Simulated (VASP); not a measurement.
# MgWCl4O (MgWCl4O monolayer) in VASP: single point with LDA+U

Aim: the single point of MgWCl4O (MgWCl4O monolayer) with LDA+U.

Program: VASP 6.6.1. These are calculated values, not measurements. Logs are shortened: lines on timing, memory, paths and dates and some standing lists are left out, and cuts for length are marked.

### Step 1. The structure

The cell holds a slab with vacuum, 7 atoms: a = 6.921 Å, b = 3.946 Å, c = 19.031 Å, α = 90.00°, β = 90.00°, γ = 106.51°.

### Step 2. Single point, LDA+U, collinear spin, typed start

INCAR reads:

```
PREC = Accurate ; ENCUT = 520
EDIFF = 1E-6 ; ISMEAR = -1
SIGMA = 0.084 ; LREAL = False
LASPH = True ; NELM = 150
ALGO = Normal ; ISIF = 2
LWAVE = False ; LCHARG = False
ISPIN = 2 ; MAGMOM = 0 1 0 0 0 0 0
LORBIT = 11 ; LMAXMIX = 4
LDAU = True ; LDAUTYPE = 2
LDAUL = -1 2 -1 -1 ; LDAUU = 0 1.72 0 0
LDAUJ = 0 0 0 0 ; LDAUPRINT = 1
NELECT = 49.9 ; NBANDS = 38
KPAR = 4
```

KPOINTS reads:

```
Automatic mesh
0
Gamma
  7 11 1
```

POSCAR reads:

```
MgWCl4O
1.0
    6.9207200000      0.0000000000      0.0000000000
   -1.1215750000      3.7831670000      0.0000000000
    0.0000000000      0.0000000000     19.0311820000
Mg W Cl O
1 1 4 1
Direct
    0.3601770000      0.7412770000      0.5254720000
    0.9961470000      0.0599910000      0.4978870000
    0.6946330000      0.9102720000      0.5743610000
    0.3450310000      0.2331490000      0.4383020000
    0.2363860000      0.1815650000      0.6059100000
    0.8115050000      0.9670180000      0.3940900000
    0.0533210000      0.5883830000      0.5064850000
```

Potentials or basis: VASP PAW LDA potentials, release 64 (Mg, W_sv, Cl, O).

Run with:

```sh
$ cat potpaw_LDA.64/Mg/POTCAR potpaw_LDA.64/W_sv/POTCAR potpaw_LDA.64/Cl/POTCAR potpaw_LDA.64/O/POTCAR > POTCAR
$ mpirun -np 4 vasp_std > vasp.out
```

OUTCAR:

```text
PREC = Accurate
   ENCUT = 520
   EDIFF = 1E-6
   ISMEAR = -1
   LREAL = False
   LASPH = True
   NELM = 150
   ISIF = 2
   ISPIN = 2
   LORBIT = 11
   NELECT = 49.9

 ion  position               nearest neighbor table
   1  0.360  0.741  0.525-   7 2.07   3 2.41   4 2.58   4 2.58   5 2.62   5 2.63   2 3.16   2 3.16

   2  0.996  0.060  0.498-   7 2.02   7 2.02   6 2.32   3 2.47   4 2.58   5 2.60   1 3.16   1 3.16

   3  0.695  0.910  0.574-   1 2.41   2 2.47
   4  0.345  0.233  0.438-   2 2.58   1 2.58   1 2.58
   5  0.236  0.182  0.606-   2 2.60   1 2.62   1 2.63
   6  0.812  0.967  0.394-   2 2.32
   7  0.053  0.588  0.506-   2 2.02   2 2.02   1 2.07

  Warning from LATTYP: Monoclinic adjustment (A1->A3, A2->A1, A3->A2)!
  LATTYP: Found a simple monoclinic cell.
 ALAT       =     3.9459197952
 B/A-ratio  =     4.8230027440
 C/A-ratio  =     1.7538927193
 COS(beta)  =    -0.2842366440

  Lattice vectors:

 A1 = (  -1.1215750000,   3.7831670000,   0.0000000000)
 A2 = (   0.0000000000,   0.0000000000,  19.0311820000)
 A3 = (   6.9207200000,   0.0000000000,   0.0000000000)

Analysis of symmetry for initial positions (statically):
=====================================================================
 Subroutine PRICEL returns:
 Original cell was already a primitive cell.

 Routine SETGRP: Setting up the symmetry group for a
 simple monoclinic supercell.

 Subroutine GETGRP returns: Found  1 space group operations
 (whereof  1 operations were pure point group operations)
 out of a pool of  4 trial point group operations.

The static configuration has the point symmetry C_1 .

Analysis of symmetry for dynamics (positions and initial velocities):
=====================================================================
 Subroutine PRICEL returns:
 Original cell was already a primitive cell.

 Routine SETGRP: Setting up the symmetry group for a
 simple monoclinic supercell.

 Subroutine GETGRP returns: Found  1 space group operations
 (whereof  1 operations were pure point group operations)
 out of a pool of  4 trial point group operations.

The dynamic configuration has the point symmetry C_1 .

Analysis of structural, dynamic, and magnetic symmetry:
[... 193 lines left out ...]
  o =  0.6109  v =  0.7497 -0.4305 -0.0009  0.1266 -0.4864  0.0000  0.0000  0.0000  0.0000  0.0000      0.0000  0.0000  0.0000  0.0000  0.0000  0.0000  0.0000  0.0000  0.0000  0.0000
  o =  0.7851  v = -0.2377 -0.1212  0.7924 -0.4079 -0.3666  0.0000  0.0000  0.0000  0.0000  0.0000      0.0000  0.0000  0.0000  0.0000  0.0000  0.0000  0.0000  0.0000  0.0000  0.0000

 number of electron      49.9000005 magnetization       1.8954184

 Free energy of the ion-electron system (eV)
  ---------------------------------------------------
  ext. energy  EPLUGINS =         0.00000000
  ---------------------------------------------------
  free energy    TOTEN  =       -37.77512439 eV

  energy without entropy =      -37.73851425  energy(sigma->0) =      -37.75681932

 E-fermi :  -3.2688     XC(G=0):  -3.3337

 val. band max:       -3.2700183631   @ k =   0.1429   0.1818   0.0000
 cond. band min:      -3.2633278468   @ k =  -0.4286   0.1818   0.0000
 fundamental gap:      0.0066905163
 Fermi energy:        -3.2687993119

 spin component 1

 k-point     1 :       0.0000    0.0000    0.0000
  band No.  band energies     occupation
      1     -79.1165      1.00000
      2     -43.6925      1.00000
      3     -43.5901      1.00000
      4     -43.4853      1.00000
      5     -22.9171      1.00000
      6     -19.5289      1.00000
[... 1865 lines left out ...]
     35       3.1788      0.00000
     36       3.6494      0.00000

 [... further k-points ...]

 [bands above 36 left out]

------------------------ aborting loop because EDIFF is reached ----------------------------------------

  FORCE on cell =-STRESS in cart. coord.  units (eV):
  Direction    XX          YY          ZZ          XY          YZ          ZX
  --------------------------------------------------------------------------------------
  -------------------------------------------------------------------------------------
  Total       -7.0667435     -8.8523201     -5.6197338      0.5639155     -0.0868518     -0.1119659
  in kB      -22.7225651    -28.4639481    -18.0698178      1.8132266     -0.2792652     -0.3600178
  external PRESSURE =     -23.0854437 kB  Pullay stress =       0.0000000 kB

 VOLUME and BASIS-vectors are now :
 -----------------------------------------------------------------------------
  energy-cutoff  :      520.00
  volume of cell :      498.28
      direct lattice vectors                 reciprocal lattice vectors
     6.920720000  0.000000000  0.000000000     0.144493637  0.042837245  0.000000000
    -1.121575000  3.783167000  0.000000000     0.000000000  0.264328802  0.000000000
     0.000000000  0.000000000 19.031182000     0.000000000  0.000000000  0.052545344

 POSITION                                       TOTAL-FORCE (eV/Angst)
 -----------------------------------------------------------------------------------
      1.66129      2.80437     10.00035        -0.146948     -0.041771      0.078824
      6.82677      0.22696      9.47538         0.223658      0.059387      0.063629
      3.78642      3.44371     10.93077         0.612538      0.179220     -0.690790
      2.12637      0.88204      8.34141        -0.507269     -0.143989      0.482225
      1.43232      0.68689     11.53118        -0.184014     -0.072626     -0.716239
      4.53162      3.65839      7.50000         0.525698      0.160281      1.112781
     -0.29090      2.22595      9.63901        -0.523662     -0.140503     -0.330428
 -----------------------------------------------------------------------------------
    total drift:                               -0.000224     -0.000097      0.000519

  FREE ENERGIE OF THE ION-ELECTRON SYSTEM (eV)
  ---------------------------------------------------
  free  energy   TOTEN  =       -37.7751243887 eV

  energy  without entropy=      -37.7385142473  energy(sigma->0) =      -37.75681932

 total charge

# of ion       s       p       d       tot
------------------------------------------
    1        0.134   0.130   0.046   0.309
    2        2.299   6.263   3.100  11.663
    3        1.591   3.506   0.000   5.097
    4        1.597   3.497   0.000   5.094
    5        1.596   3.501   0.000   5.097
    6        1.601   3.462   0.000   5.064
    7        1.548   3.459   0.000   5.007
--------------------------------------------------
tot         10.366  23.818   3.146  37.330

 magnetization (x)

# of ion       s       p       d       tot
------------------------------------------
    1        0.004   0.002   0.001   0.006
    2        0.016   0.012   1.435   1.463
    3        0.001   0.021   0.000   0.022
    4        0.001   0.008   0.000   0.008
    5        0.000   0.006   0.000   0.006
    6        0.001   0.055   0.000   0.056
    7        0.000  -0.011   0.000  -0.011
--------------------------------------------------
tot          0.023   0.092   1.435   1.550
```

stdout:

```text
POSCAR found type information on POSCAR MgW ClO
 POSCAR found :  4 types and       7 ions
 scaLAPACK will be used
 LDA part: xc-table for (Slater(with rela. corr.)+CA(PZ))
 , standard interpolation
 POSCAR, INCAR and KPOINTS ok, starting setup
 FFT: planning ... GRIDC
 FFT: planning ... GRID_SOFT
 FFT: planning ... GRID
 WAVECAR not read
 entering main loop
 the old and the new charge density differ
 old charge density:    50.00000 new   49.90000
BRMIX: very serious problems
 the old and the new charge density differ
 old charge density:    50.00000 new   49.90000
BRMIX: very serious problems
 the old and the new charge density differ
 old charge density:    50.00000 new   49.90000
BRMIX: very serious problems
 the old and the new charge density differ
 old charge density:    50.00000 new   49.90000
    0.238E+01
```

Wall time 11 min (4 MPI ranks of AMD EPYC 7R13 (Zen 3), shared host); peak memory 1.3 GiB.

Results:

```
Free energy                                           : -37.7751 eV
Largest force                                         : 1.241 eV/Å
Band gap on the k mesh                                : none (metal or under the smearing width)
Net moment                                            : 1.90 μB per cell
Site moments                                          : Mg +0.01; W +1.46; Cl +0.02, +0.01, +0.06; O -0.01 μB
Valence electrons inside the program's atomic spheres : Mg 0.31; W 11.66; Cl 5.10, 5.09, 5.06; O 5.01
```

Forces in eV/Å, atoms in the order of the input:
```
Mg  -0.147 -0.042  0.079
W    0.224  0.059  0.064
Cl   0.613  0.179 -0.691
Cl  -0.507 -0.144  0.482
Cl  -0.184 -0.073 -0.716
Cl   0.526  0.160  1.113
O   -0.524 -0.141 -0.330
```

Eigenvalues of the final occupation matrices:
```tsv
site	spin	trace	eigenvalues
site 2 d	1	2.30	0.26 0.31 0.33 0.61 0.79
site 2 d	2	0.85	0.10 0.11 0.14 0.23 0.26
```

Caveat: the cell carries a net charge on a neutralising background, which shifts energy and pressure; the cell is charged against a uniform background, so pressure and absolute levels hang on convention.
